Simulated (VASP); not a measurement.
OSZICAR of a VASP run on MnAs (NiAs type):

OSZICAR:
```
       N       E                     dE             d eps       ncg     rms          rms(c)
DAV:   1     0.267006653587E+03    0.26701E+03   -0.17844E+04  4240   0.126E+03
DAV:   2    -0.505894013507E+02   -0.31760E+03   -0.30585E+03  3836   0.379E+02
DAV:   3    -0.688265875800E+02   -0.18237E+02   -0.17734E+02  4354   0.971E+01
DAV:   4    -0.692372936219E+02   -0.41071E+00   -0.40901E+00  4224   0.137E+01
DAV:   5    -0.692427637429E+02   -0.54701E-02   -0.54689E-02  4216   0.189E+00    0.175E+01
DAV:   6    -0.648598193509E+02    0.43829E+01   -0.38571E+01  3976   0.693E+01    0.207E+01
DAV:   7    -0.609828152686E+02    0.38770E+01   -0.86230E+00  3908   0.357E+01    0.698E+00
DAV:   8    -0.608210335352E+02    0.16178E+00   -0.11420E+00  3960   0.721E+00    0.457E+00
DAV:   9    -0.606069567261E+02    0.21408E+00   -0.34550E-01  4142   0.534E+00    0.260E+00
DAV:  10    -0.608074653993E+02   -0.20051E+00   -0.12155E-01  3908   0.323E+00    0.115E+00
DAV:  11    -0.608643844665E+02   -0.56919E-01   -0.28346E-02  4148   0.142E+00    0.261E-01
DAV:  12    -0.608741175125E+02   -0.97330E-02   -0.89145E-03  3898   0.612E-01    0.156E-01
DAV:  13    -0.608747885745E+02   -0.67106E-03   -0.82937E-04  4052   0.180E-01    0.710E-02
DAV:  14    -0.608746935488E+02    0.95026E-04   -0.23284E-04  4254   0.101E-01    0.223E-02
DAV:  15    -0.608747115573E+02   -0.18008E-04   -0.53185E-05  3884   0.485E-02    0.186E-02
DAV:  16    -0.608747140397E+02   -0.24824E-05   -0.25305E-06  3628   0.148E-02    0.102E-02
DAV:  17    -0.608747222226E+02   -0.81829E-05   -0.60077E-06  3744   0.142E-02    0.172E-03
DAV:  18    -0.608747227489E+02   -0.52627E-06   -0.43015E-07  2012   0.490E-03
   1 F= -.60874723E+02 E0= -.60874982E+02  d E =-.608747E+02  mag=     7.3094
       N       E                     dE             d eps       ncg     rms          rms(c)
DAV:   1    -0.608851322002E+02   -0.10410E-01   -0.14490E-01  3904   0.464E+00    0.992E-01
DAV:   2    -0.608782131934E+02    0.69190E-02   -0.62768E-02  3952   0.326E+00    0.105E+00
DAV:   3    -0.608753372103E+02    0.28760E-02   -0.65789E-03  3950   0.109E+00    0.159E-01
DAV:   4    -0.608750441222E+02    0.29309E-03   -0.99669E-04  4396   0.240E-01    0.985E-02
DAV:   5    -0.608749735643E+02    0.70558E-04   -0.43791E-04  3958   0.184E-01    0.376E-02
DAV:   6    -0.608749542490E+02    0.19315E-04   -0.18049E-05  3880   0.327E-02    0.188E-02
DAV:   7    -0.608749563602E+02   -0.21112E-05   -0.40002E-06  3928   0.157E-02    0.687E-03
DAV:   8    -0.608749507415E+02    0.56187E-05   -0.40139E-07  2014   0.503E-03    0.196E-03
DAV:   9    -0.608749485459E+02    0.21957E-05   -0.13440E-07  1944   0.276E-03    0.120E-03
DAV:  10    -0.608749482020E+02    0.34390E-06   -0.45130E-08  1942   0.168E-03
   2 F= -.60874948E+02 E0= -.60875202E+02  d E =-.225453E-03  mag=     7.2978
```

Question: Which electronic solver shows in the log?

Answer: It is blocked Davidson (ALGO = Normal, or the opening steps of other solvers). The INCAR had ALGO = Normal.

Question: How was spin treated?

Answer: Collinear spin (ISPIN = 2): the summary line carries one mag value, 7.30 μB in the cell.

Question: Can the final energy be trusted as converged?

Answer: Self-consistency was reached. It stopped with EDIFF = 1E-6, NELM = 100, NSW = 60 and EDIFFG = -0.02 after 2 ionic steps (r2SCAN meta-GGA, plane waves, VASP's PBE PAW potentials (set 64)).

The compound is MnAs in the NiAs type structure. This run relaxes it. Symmetry was kept, so distortions that lower it aren't found. The start is the result of an earlier pass.
